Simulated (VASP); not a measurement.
# V in VASP: notebook, part 2 of 2

VASP 6.6.1. Earlier steps stand in the parts before.

## Step 3: Single point, PBE, collinear spin, ferromagnetic start

This run uses another cell than the first one.

The input, INCAR:

```
ALGO = Normal ; EDIFF = 1E-7
ENCUT = 520 ; GGA = PE
ISIF = 2 ; ISMEAR = -1
ISPIN = 2 ; LASPH = T
LCHARG = T ; LELF = T
LMAXMIX = 4 ; LORBIT = 11
LREAL = F ; LVHAR = T
LWAVE = F ; MAGMOM = 0.45
NBANDS = 16 ; NELM = 150
PREC = Accurate ; SIGMA = 0.05
```

The input, KPOINTS:

```
k-points
0
Gamma
  23 23 1
```

The input, POSCAR:

```
V
1.0
    2.8465145400      0.0000000000      0.0000000000
    0.0000000000      2.8465145400      0.0000000000
    0.0000000000      0.0000000000     14.0000000000
V
1
Direct
    0.0000000000      0.0000000000      0.5000000000
```

Potentials or basis: VASP PAW PBE potentials, release 64 (V_sv).

Run with:

```sh
$ cat potpaw_PBE.64/V_sv/POTCAR > POTCAR
$ mpirun -np 1 vasp_std > vasp.out
```

OUTCAR:

```text
EDIFF = 1E-7
   ENCUT = 520
   GGA = PE
   ISIF = 2
   ISMEAR = -1
   ISPIN = 2
   LASPH = T
   LORBIT = 11
   LREAL = F
   NELM = 150
   PREC = Accurate

 ion  position               nearest neighbor table
   1  0.000  0.000  0.500-

  LATTYP: Found a simple tetragonal cell.
 ALAT       =     2.8465145400
 C/A-ratio  =     4.9182956220

  Lattice vectors:

 A1 = (   2.8465145400,   0.0000000000,   0.0000000000)
 A2 = (   0.0000000000,   2.8465145400,   0.0000000000)
 A3 = (   0.0000000000,   0.0000000000,  14.0000000000)

Analysis of symmetry for initial positions (statically):
=====================================================================
 Subroutine PRICEL returns:
 Original cell was already a primitive cell.

 Routine SETGRP: Setting up the symmetry group for a
 simple tetragonal supercell.

 Subroutine GETGRP returns: Found 16 space group operations
 (whereof 16 operations were pure point group operations)
 out of a pool of 16 trial point group operations.

The static configuration has the point symmetry D_4h.

[... 184 lines left out ...]
  band No.  band energies     occupation
      1     -66.6691      1.00000
      2     -40.7124      1.00000
      3     -40.2663      1.00000
      4     -40.2663      1.00000
      5      -6.0209      1.00000
      6      -3.3537      1.00000
[... 435 lines left out ...]
      5      -5.6940      1.00000
      6      -3.2055      1.00000
[... 8 lines left out ...]
     15       6.3513      0.00000
     16       7.0084      0.00000

 [... further k-points ...]

 spin component 2

 k-point     1 :       0.0000    0.0000    0.0000
  band No.  band energies     occupation
      1     -66.6691      1.00000
      2     -40.7124      1.00000
      3     -40.2663      1.00000
      4     -40.2663      1.00000
      5      -6.0209      1.00000
      6      -3.3537      1.00000
[... 435 lines left out ...]
      5      -5.6940      1.00000
      6      -3.2055      1.00000
[... 8 lines left out ...]
     15       6.3545      0.00000
     16       7.0131      0.00000

 [... further k-points ...]
[... 5 lines left out ...]
  --------------------------------------------------------------------------------------
  -------------------------------------------------------------------------------------
  Total       -4.7614997     -4.7614997     -0.0061904      0.0000000     -0.0000000      0.0000000
  in kB      -67.2511162    -67.2511162     -0.0874333      0.0000000     -0.0000000      0.0000000
  external PRESSURE =     -44.8632219 kB  Pullay stress =       0.0000000 kB

 VOLUME and BASIS-vectors are now :
 -----------------------------------------------------------------------------
  energy-cutoff  :      520.00
  volume of cell :      113.44
      direct lattice vectors                 reciprocal lattice vectors
     2.846514540  0.000000000  0.000000000     0.351306830  0.000000000  0.000000000
     0.000000000  2.846514540  0.000000000     0.000000000  0.351306830  0.000000000
     0.000000000  0.000000000 14.000000000     0.000000000  0.000000000  0.071428571

 POSITION                                       TOTAL-FORCE (eV/Angst)
 -----------------------------------------------------------------------------------
      0.00000      0.00000      7.00000         0.000000      0.000000      0.000000
 -----------------------------------------------------------------------------------
    total drift:                                0.000000     -0.000000      0.000000

  FREE ENERGIE OF THE ION-ELECTRON SYSTEM (eV)
  ---------------------------------------------------
  free  energy   TOTEN  =        -5.5495563581 eV

  energy  without entropy=       -5.5123862556  energy(sigma->0) =       -5.53097131

 total charge

# of ion       s       p       d       tot
------------------------------------------
    1        2.264   6.033   2.939  11.236

 magnetization (x)

# of ion       s       p       d       tot
------------------------------------------
    1       -0.000  -0.000   0.000   0.000
```

OSZICAR:

```text
N       E                     dE             d eps       ncg     rms          rms(c)
DAV:   1     0.761295493663E+02    0.76130E+02   -0.75418E+03  6320   0.598E+02
DAV:   2    -0.545239999227E+01   -0.81582E+02   -0.78154E+02  5568   0.189E+02
DAV:   3    -0.665927885930E+01   -0.12069E+01   -0.11965E+01  5848   0.285E+01
DAV:   4    -0.666735751181E+01   -0.80787E-02   -0.80783E-02  5696   0.261E+00
[... 20 lines left out ...]
DAV:  25    -0.554955277931E+01   -0.11511E-04   -0.23570E-06  5168   0.115E-02    0.131E-03
DAV:  26    -0.554955520129E+01   -0.24220E-05   -0.36911E-07  5088   0.399E-03    0.129E-03
DAV:  27    -0.554955606439E+01   -0.86310E-06   -0.14930E-07  5096   0.257E-03    0.413E-04
DAV:  28    -0.554955630983E+01   -0.24544E-06   -0.54938E-08  4872   0.159E-03    0.835E-05
DAV:  29    -0.554955635813E+01   -0.48297E-07   -0.49211E-09  4240   0.476E-04
   1 F= -.55495564E+01 E0= -.55309713E+01  d E =-.371701E-01  mag=    -0.0000
```

stdout:

```text
POSCAR found type information on POSCAR V
 POSCAR found :  1 types and       1 ions
 scaLAPACK will be used
 LDA part: xc-table for (Slater+PW92), standard interpolation
 POSCAR, INCAR and KPOINTS ok, starting setup
 FFT: planning ... GRIDC
 FFT: planning ... GRID_SOFT
 FFT: planning ... GRID
 WAVECAR not read
 entering main loop
```

Wall time 6.1 min (1 thread of Intel Xeon Platinum 8488C (Sapphire Rapids), shared host); peak memory 0.41 GiB.

What came out:

```yaml
Free_energy: -5.5496 eV
Net_moment: 0.00 μB per cell
Valence_electrons_inside_the_program's_atomic_spheres: V 11.24
```

Levels at points of the mesh, in eV from the Fermi level:
Spin up:
| k point | band 4 | band 5 | band 6 | band 7 | band 8 | band 9 |
| --- | --- | --- | --- | --- | --- | --- |
| (0.00, 0.00, 0.00) | -37.94 | -3.69 | -1.03 | -0.32 | 0.62 | 1.20 |
Spin down:
| k point | band 4 | band 5 | band 6 | band 7 | band 8 | band 9 |
| --- | --- | --- | --- | --- | --- | --- |
| (0.00, 0.00, 0.00) | -37.94 | -3.69 | -1.03 | -0.32 | 0.62 | 1.20 |
